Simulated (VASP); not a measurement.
```
CELL_PARAMETERS angstrom
      0.00000     3.30344     3.30344
      3.30344     0.00000     3.30344
      3.30344     3.30344     0.00000
ATOMIC_POSITIONS crystal
  Mg 0.25000 0.25000 0.25000
  Mg 0.75000 0.75000 0.75000
  Sn 0.00000 0.00000 0.00000
```

These are MS2 meta-GGA, VASP's PBE PAW potentials (set 64) (plane waves; VASP) values and carry that method's errors. Settings: 520 eV cut-off, 8×8×8 Γ-centred mesh, first-order Methfessel-Paxton smearing of 0.10 eV, potentials Mg Sn_d.

Problem. Give the stress tensor in GPa (positive for a compressed cell).

Solution. 
```
3.22  0.00  0.00
0.00  3.22  0.00
0.00  0.00  3.22
```
The pressure is its mean diagonal, 3.22 GPa.

The compound is Mg2Sn in the antifluorite structure. This cell is one point of a volume scan, at 0.94 of the reference volume.
